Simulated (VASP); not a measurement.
All values below come from PBE GGA, VASP's PBE PAW potentials (set 64) (plane waves; VASP).

VASP input:

KPOINTS_OPT:
```
k-points along high-symmetry lines
10
Line-mode
Reciprocal
  0.000000   0.000000   0.000000 ! GAMMA
  0.500000   0.000000   0.500000 ! X

  0.500000   0.000000   0.500000 ! X
  0.625000   0.250000   0.625000 ! U

  0.375000   0.375000   0.750000 ! K
  0.000000   0.000000   0.000000 ! GAMMA

  0.000000   0.000000   0.000000 ! GAMMA
  0.500000   0.500000   0.500000 ! L

  0.500000   0.500000   0.500000 ! L
  0.500000   0.250000   0.750000 ! W

  0.500000   0.250000   0.750000 ! W
  0.500000   0.000000   0.500000 ! X
```

KPOINTS:
```
Automatic mesh
0
Gamma
8 8 8
0 0 0
```

POSCAR:
```
Li2O
2.310
  0.0000000000   1.0000000000   1.0000000000
  1.0000000000   0.0000000000   1.0000000000
  1.0000000000   1.0000000000   0.0000000000
Li O
2 1
Cartesian
  0.5000000000   0.5000000000   0.5000000000
  1.5000000000   1.5000000000   1.5000000000
  0.0000000000   0.0000000000   0.0000000000
```

**INCAR**
```
# general
SYSTEM  =  Li2O
PREC    =  Accurate
ENCUT   =  400
LREAL   =  .False.
LASPH   =  .True.   # aspherical one-centre terms

# electronic loop
EDIFF   =  1E-6   # SCF stop (eV)
NELM    =  100   # most electronic steps
ALGO    =  Normal

# smearing
ISMEAR  =  -1   # Fermi-Dirac
SIGMA   =  0.02   # width (eV)

# functional
GGA     =  PE

# ions
ISIF    =  2

# output
LWAVE   =  .False.
LCHARG  =  .False.
```

POTCAR, in this order: Li_sv O (PBE.64 set). Program: vasp_std.

At this cut-off the stress carries a Pulay error, which pulls relaxed volumes low.

Task: Estimate the energy per atom (σ→0), pressure, band gap (over mesh and band path).

Result: 
```json
{
  "energy per atom (σ→0)": "-4.802 eV/atom",
  "band gap (over mesh and band path)": "4.94 eV",
  "pressure": "-8.07 GPa"
}
```

**OSZICAR**
```
...
DAV:   9    -0.144061985421E+02    0.83299E-03   -0.72807E-03   772   0.758E-01    0.107E-01
DAV:  10    -0.144067132204E+02   -0.51468E-03   -0.92102E-04   630   0.249E-01    0.700E-02
DAV:  11    -0.144066757108E+02    0.37510E-04   -0.77135E-05   740   0.106E-01    0.121E-02
DAV:  12    -0.144066759171E+02   -0.20628E-06   -0.57134E-06   718   0.239E-02
   1 F= -.14406676E+02 E0= -.14406676E+02  d E =-.303510E-13
       N       E                     dE             ncg
       N       E                     dE             ncg
       N       E                     dE             ncg
```

The structure is a typed Li2O crystal (Fm-3m). The cell was not relaxed at this level.
